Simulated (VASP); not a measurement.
A convergence study with VASP on BaTiO$_{3}$ (cubic perovskite): one setting is varied, all else stays as given below, so the limit is that of these other settings. ε∞ is the independent-particle value.

```xyz
5
Lattice="4.0000 0.0000 0.0000 0.0000 4.0000 0.0000 0.0000 0.0000 4.0000" Properties=species:S:1:pos:R:3 pbc="T T T"
Ba     0.0000     0.0000     0.0000
Ti     2.0000     2.0000     2.0000
O      2.0000     0.0000     2.0000
O      0.0000     2.0000     2.0000
O      2.0000     2.0000     0.0000
```

Computed with PBEsol GGA, VASP's PBE PAW potentials (set 64) (plane waves; VASP). The tightest run used: 700 eV cut-off, 4×4×4 Γ-centred mesh, Gaussian smearing of 0.050 eV, potentials Ba_sv Ti_sv O.

```
setting      mean ε∞  bands
-----------  -------  -----
NBANDS = 21     2.84     21
NBANDS = 22     3.51     22
NBANDS = 24     5.34     24
NBANDS = 28     6.66     28
```

These are the cheaper rows. Estimate the results at NBANDS = 148, and how far the last row shown lies from them.

```tsv
quantity	tightest run	last row shown is off by
mean ε∞	7.65	-0.98
```

The compound is BaTiO3 in the cubic perovskite structure, the ideal cubic form; the compound distorts at low or room temperature. The cell was not relaxed at this level.
